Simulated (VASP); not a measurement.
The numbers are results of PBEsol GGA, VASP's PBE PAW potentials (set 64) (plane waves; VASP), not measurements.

The input files of a VASP run:

### POSCAR
```
TiS2
1
    3.3420483306     0.0000000000     0.0000000000
   -1.6710241653     2.8942991059     0.0000000000
    0.0000000000     0.0000000000     5.7051004298
Ti S
1 2
Direct
  0.0000000000   0.0000000000   0.0000000000
  0.3333330000   0.6666670000   0.2500000000
  0.6666670000   0.3333330000   0.7500000000
```

**KPOINTS**
```
Automatic mesh
0
Gamma
14 14 7
0 0 0
```

### INCAR
```
SYSTEM = TiS2
PREC = Normal
ENCUT = 400
EDIFF = 1E-5
NELM = 100
ALGO = Fast
LREAL = .FALSE.
LASPH = .TRUE.
ISMEAR = 1
SIGMA = 0.1
GGA = PS
LMAXMIX = 4
LWAVE = .FALSE.
LCHARG = .FALSE.
NELMIN = 4
IBRION = 2
ISIF = 2
NSW = 20
EDIFFG = -0.03
```

POTCAR, in this order: Ti_sv S (PBE.64 set). Program: vasp_std.

Output of the run:

OUTCAR:
```
 ion  position               nearest neighbor table
   1  0.000  0.000  0.000-   2 2.40   3 2.40   3 2.40   2 2.40   3 2.40   2 2.40
   2  0.333  0.667  0.250-   1 2.40   1 2.40   1 2.40
   3  0.667  0.333  0.750-   1 2.40   1 2.40   1 2.40
  LATTYP: Found a hexagonal cell.
 ALAT       =     3.3420483306
 C/A-ratio  =     1.7070670037
 Subroutine PRICEL returns:
 Original cell was already a primitive cell.
 Subroutine GETGRP returns: Found 12 space group operations
The static configuration has the point symmetry D_3d.
The dynamic configuration has the point symmetry D_3d.
 Subroutine INISYM returns: Found 12 space group operations
 Subroutine IBZKPT returns following result:
 Found    144 irreducible k-points:

 Following reciprocal coordinates:
            Coordinates               Weight
  0.000000  0.000000  0.000000      1.000000
  0.071429 -0.000000  0.000000      6.000000
  0.142857 -0.000000  0.000000      6.000000
  0.214286 -0.000000  0.000000      6.000000
  0.285714  0.000000  0.000000      6.000000
  0.357143 -0.000000  0.000000      6.000000
  0.428571 -0.000000  0.000000      6.000000
  0.500000 -0.000000  0.000000      3.000000
  0.071429  0.071429  0.000000      6.000000
  0.142857  0.071429  0.000000     12.000000
  0.214286  0.071429  0.000000     12.000000
  0.285714  0.071429  0.000000     12.000000
  0.357143  0.071429  0.000000     12.000000
  0.428571  0.071429  0.000000     12.000000
  0.142857  0.142857  0.000000      6.000000
  0.214286  0.142857  0.000000     12.000000
  0.285714  0.142857  0.000000     12.000000
  0.357143  0.142857  0.000000     12.000000
  0.428571  0.142857  0.000000      6.000000
  0.214286  0.214286  0.000000      6.000000
  0.285714  0.214286  0.000000     12.000000
  0.357143  0.214286  0.000000     12.000000
...
```

**OSZICAR**
```
       N       E                     dE             d eps       ncg     rms          rms(c)
DAV:   1     0.184591852169E+03    0.18459E+03   -0.10379E+04  4608   0.127E+03
DAV:   2    -0.752475148126E+01   -0.19212E+03   -0.19018E+03  5328   0.352E+02
DAV:   3    -0.241823228543E+02   -0.16658E+02   -0.16181E+02  6864   0.986E+01
DAV:   4    -0.246316712164E+02   -0.44935E+00   -0.44921E+00  6280   0.164E+01
DAV:   5    -0.246475107879E+02   -0.15840E-01   -0.15839E-01  7104   0.262E+00    0.155E+01
RMM:   6    -0.217001532330E+02    0.29474E+01   -0.19476E+01  5984   0.371E+01    0.644E+00
RMM:   7    -0.210739002396E+02    0.62625E+00   -0.20236E+00  5606   0.148E+01    0.515E+00
RMM:   8    -0.212056042544E+02   -0.13170E+00   -0.26922E+00  6171   0.113E+01    0.266E+00
RMM:   9    -0.211505919890E+02    0.55012E-01   -0.78638E-01  5658   0.974E+00    0.215E+00
RMM:  10    -0.211304308172E+02    0.20161E-01   -0.29292E-01  6269   0.372E+00    0.655E-01
RMM:  11    -0.211206873643E+02    0.97435E-02   -0.13065E-01  6428   0.227E+00    0.206E-01
RMM:  12    -0.211280642571E+02   -0.73769E-02   -0.76177E-02  7188   0.132E+00    0.355E-01
RMM:  13    -0.211315519867E+02   -0.34877E-02   -0.34202E-02  6956   0.840E-01    0.614E-01
RMM:  14    -0.211325280577E+02   -0.97607E-03   -0.10772E-02  7144   0.500E-01    0.676E-01
RMM:  15    -0.211320415169E+02    0.48654E-03   -0.10514E-02  6193   0.739E-01    0.484E-01
RMM:  16    -0.211344486264E+02   -0.24071E-02   -0.12796E-02  6106   0.663E-01    0.359E-01
RMM:  17    -0.211339725311E+02    0.47610E-03   -0.24548E-03  6156   0.341E-01    0.376E-01
RMM:  18    -0.211329663307E+02    0.10062E-02   -0.33134E-03  6114   0.398E-01    0.521E-01
RMM:  19    -0.211329911557E+02   -0.24825E-04   -0.17417E-03  6104   0.234E-01    0.619E-01
RMM:  20    -0.211330471600E+02   -0.56004E-04   -0.52838E-04  6465   0.137E-01    0.669E-01
RMM:  21    -0.211330162389E+02    0.30921E-04   -0.25159E-04  5772   0.128E-01    0.601E-01
RMM:  22    -0.211330302968E+02   -0.14058E-04   -0.14011E-04  4936   0.601E-02    0.610E-01
RMM:  23    -0.211328381386E+02    0.19216E-03   -0.11569E-04  5214   0.948E-02    0.533E-01
RMM:  24    -0.211322400513E+02    0.59809E-03   -0.16286E-03  7105   0.362E-01    0.167E-01
RMM:  25    -0.211322070074E+02    0.33044E-04   -0.27613E-04  5881   0.124E-01    0.847E-02
RMM:  26    -0.211321937651E+02    0.13242E-04   -0.99951E-05  5158   0.746E-02    0.615E-02
RMM:  27    -0.211321766681E+02    0.17097E-04   -0.90792E-05  5460   0.669E-02    0.563E-02
RMM:  28    -0.211321469736E+02    0.29695E-04   -0.46028E-05  4641   0.498E-02    0.352E-02
RMM:  29    -0.211321334246E+02    0.13549E-04   -0.28792E-05  3853   0.316E-02    0.248E-02
RMM:  30    -0.211321179291E+02    0.15496E-04   -0.61955E-05  5423   0.484E-02    0.254E-02
RMM:  31    -0.211321166705E+02    0.12586E-05   -0.18622E-05  3325   0.285E-02
   1 F= -.21132117E+02 E0= -.21132204E+02  d E =-.211321E+02
       N       E                     dE             d eps       ncg     rms          rms(c)
DAV:   1    -0.211322655334E+02   -0.14760E-03   -0.13161E-02  5216   0.544E-01    0.538E-02
RMM:   2    -0.211322975327E+02   -0.31999E-04   -0.40037E-04  4579   0.152E-01    0.347E-02
RMM:   3    -0.211323002988E+02   -0.27661E-05   -0.80689E-05  4984   0.776E-02    0.205E-02
RMM:   4    -0.211323010544E+02   -0.75559E-06   -0.22185E-05  3694   0.360E-02
   2 F= -.21132301E+02 E0= -.21132385E+02  d E =-.184384E-03
```

OUTCAR:
```
------------------------ aborting loop because EDIFF is reached ----------------------------------------
  FORCE on cell =-STRESS in cart. coord.  units (eV):
  Direction    XX          YY          ZZ          XY          YZ          ZX
  --------------------------------------------------------------------------------------
  Total        0.1209666      0.1209667     -0.0825459      0.0000000      0.0000000      0.0000000
  in kB        3.5120186      3.5120194     -2.3965497      0.0000000      0.0000000      0.0000000
  external PRESSURE =       1.5424961 kB  Pullay stress =       0.0000000 kB
  volume of cell :       55.18
      direct lattice vectors                 reciprocal lattice vectors
     3.342048331  0.000000000  0.000000000     0.299217696  0.172753396  0.000000000
    -1.671024165  2.894299106  0.000000000     0.000000000  0.345506792  0.000000000
     0.000000000  0.000000000  5.705100430     0.000000000  0.000000000  0.175281752
  FREE ENERGIE OF THE ION-ELECTRON SYSTEM (eV)
  ---------------------------------------------------
  free  energy   TOTEN  =       -21.1323010544 eV

  energy  without entropy=      -21.1325539691  energy(sigma->0) =      -21.13238536

 reached required accuracy - stopping structural energy minimisation
```
(Selected blocks of OUTCAR.)

CONTCAR:
```
TiS2
   1.00000000000000
     3.3420483306000000    0.0000000000000000    0.0000000000000000
    -1.6710241653000000    2.8942991059000001    0.0000000000000000
     0.0000000000000000    0.0000000000000000    5.7051004297999999
  Ti              S
     1     2
Direct
     1.0000000000000000    0.0000000000000000    0.0000000000000000
     0.3333330000000032    0.6666669999999968    0.2504063964670182
     0.6666669999999968    0.3333330000000032    0.7495936035329818
```

Without a dispersion term in the relaxation, distances and binding between the weakly bound layers, chains or molecules are unreliable, and so is what depends on them.

The compound is TiS2 in the 1T layered structure. This run relaxes the ions in a fixed cell. Symmetry was kept, so distortions that lower it aren't found.
